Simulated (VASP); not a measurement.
Output of a VASP run:

**OSZICAR**
```
       N       E                     dE             d eps       ncg     rms          rms(c)
DAV:   1     0.314863171586E+03    0.31486E+03   -0.18699E+04  5328   0.142E+03
DAV:   2    -0.133762008023E+02   -0.32824E+03   -0.31807E+03  4922   0.398E+02
DAV:   3    -0.302782874974E+02   -0.16902E+02   -0.16339E+02  5961   0.993E+01
DAV:   4    -0.306430020433E+02   -0.36471E+00   -0.36371E+00  5231   0.142E+01
DAV:   5    -0.306504357255E+02   -0.74337E-02   -0.74324E-02  5721   0.235E+00    0.164E+01
DAV:   6    -0.318944970818E+02   -0.12441E+01   -0.37279E+01  5170   0.610E+01    0.193E+01
DAV:   7    -0.284661196225E+02    0.34284E+01   -0.15495E+01  5016   0.424E+01    0.612E+00
DAV:   8    -0.285100808182E+02   -0.43961E-01   -0.77720E-01  4982   0.478E+00    0.262E+00
DAV:   9    -0.284850182894E+02    0.25063E-01   -0.17807E-01  5180   0.374E+00    0.894E-01
DAV:  10    -0.284860204154E+02   -0.10021E-02   -0.11335E-02  5220   0.825E-01    0.580E-01
DAV:  11    -0.284857529541E+02    0.26746E-03   -0.64336E-04  5401   0.208E-01    0.311E-01
DAV:  12    -0.284857002343E+02    0.52720E-04   -0.36834E-04  5366   0.168E-01    0.147E-01
DAV:  13    -0.284857083249E+02   -0.80906E-05   -0.84286E-05  5407   0.682E-02    0.767E-02
DAV:  14    -0.284857068059E+02    0.15190E-05   -0.26254E-05  5307   0.478E-02    0.334E-02
DAV:  15    -0.284857068809E+02   -0.74992E-07   -0.31342E-06  4126   0.173E-02
   1 F= -.28485707E+02 E0= -.28485559E+02  d E =-.284857E+02  mag=     5.5622
       N       E                     dE             d eps       ncg     rms          rms(c)
DAV:   1    -0.285009027014E+02   -0.15196E-01   -0.17828E-01  4988   0.505E+00    0.122E+00
DAV:   2    -0.285080020104E+02   -0.70993E-02   -0.21851E-01  5075   0.505E+00    0.152E+00
DAV:   3    -0.284863071414E+02    0.21695E-01   -0.64922E-02  5064   0.279E+00    0.166E-01
DAV:   4    -0.284862190038E+02    0.88138E-04   -0.29779E-03  4939   0.255E-01    0.129E-01
DAV:   5    -0.284860577730E+02    0.16123E-03   -0.61327E-04  5290   0.234E-01    0.352E-02
DAV:   6    -0.284860584510E+02   -0.67799E-06   -0.16098E-05  4987   0.302E-02    0.212E-02
DAV:   7    -0.284860596091E+02   -0.11581E-05   -0.44508E-06  4802   0.164E-02    0.786E-03
DAV:   8    -0.284860597672E+02   -0.15816E-06   -0.22250E-07  2454   0.434E-03
   2 F= -.28486060E+02 E0= -.28485619E+02  d E =-.352886E-03  mag=     5.6225
```

### OUTCAR
```
------------------------ aborting loop because EDIFF is reached ----------------------------------------
  FORCE on cell =-STRESS in cart. coord.  units (eV):
  Direction    XX          YY          ZZ          XY          YZ          ZX
  --------------------------------------------------------------------------------------
  Total        0.0246291      0.0246291      0.0663298      0.0000000     -0.0000000      0.0000000
  in kB        0.5272799      0.5272799      1.4200409      0.0000000     -0.0000000      0.0000000
  external PRESSURE =       0.8248669 kB  Pullay stress =       0.0000000 kB
  volume of cell :       74.84
      direct lattice vectors                 reciprocal lattice vectors
     1.991467861 -3.449323591  0.000000000     0.251071087 -0.144955956 -0.000000000
     1.991467861  3.449323591  0.000000000     0.251071087  0.144955956 -0.000000000
     0.000000000 -0.000000000  5.447302409    -0.000000000 -0.000000000  0.183577104
 POSITION                                       TOTAL-FORCE (eV/Angst)
 -----------------------------------------------------------------------------------
      1.99147     -3.44932      2.72365        -0.000000      0.000000      0.000000
      1.99147     -3.44932      0.00000        -0.000000      0.000000      0.000000
      1.99147      1.14978      1.36183        -0.000000      0.000000      0.000000
      1.99147     -1.14978      4.08548         0.000000     -0.000000     -0.000000
 -----------------------------------------------------------------------------------
    total drift:                                0.000000     -0.000000      0.000000
  FREE ENERGIE OF THE ION-ELECTRON SYSTEM (eV)
  ---------------------------------------------------
  free  energy   TOTEN  =       -28.4860597672 eV

  energy  without entropy=      -28.4847381859  energy(sigma->0) =      -28.48561924

 total charge

# of ion       s       p       d       tot
------------------------------------------
    1        0.302   6.267   5.145  11.714
    2        0.302   6.267   5.145  11.714
    3        1.121   1.318   0.063   2.502
    4        1.121   1.318   0.063   2.502
--------------------------------------------------
tot          2.844  15.171  10.416  28.432

 magnetization (x)

# of ion       s       p       d       tot
------------------------------------------
    1        0.027   0.028   2.790   2.845
    2        0.027   0.028   2.790   2.845
    3       -0.006  -0.110   0.006  -0.110
    4       -0.006  -0.110   0.006  -0.110
--------------------------------------------------
tot          0.042  -0.165   5.591   5.468

 reached required accuracy - stopping structural energy minimisation
```
(Selected blocks of OUTCAR.)

### POSCAR
```
MnSb
1
    1.9890044059    -3.4450567607     0.0000000000
    1.9890044059     3.4450567607    -0.0000000000
    0.0000000000    -0.0000000000     5.4379427300
Mn Sb
2 2
Direct
  0.0000000000   0.0000000000   0.5000000000
  0.0000000000   0.0000000000   1.0000000000
  0.3333330000   0.6666670000   0.2500000000
  0.6666670000   0.3333330000   0.7500000000
```

**Question.** Reconstruct the remaining input files.

**Answer.** This is not unique; one that fits is the input of the run itself, PBEsol GGA, plane waves, VASP's PBE PAW potentials (set 64).

KPOINTS:
```
Automatic
0
Gamma
 9 9 6
```

INCAR:
```
ALGO = Normal
EDIFF = 1E-6
EDIFFG = -0.02
ENCUT = 500
GGA = PS
IBRION = 2
ISIF = 3
ISMEAR = 1
ISPIN = 2
LASPH = T
LCHARG = F
LMAXMIX = 4
LORBIT = 10
LREAL = F
LWAVE = F
MAGMOM = 2*2.8 2*-0.1
NELM = 100
NSW = 40
PREC = Accurate
SIGMA = 0.1
SYSTEM = MnSb
```

POTCAR, in this order: Mn_pv Sb (PBE.64 set). Program: vasp_std.

The compound is MnSb in the NiAs type structure. This run relaxes it. Symmetry was kept, so distortions that lower it aren't found.
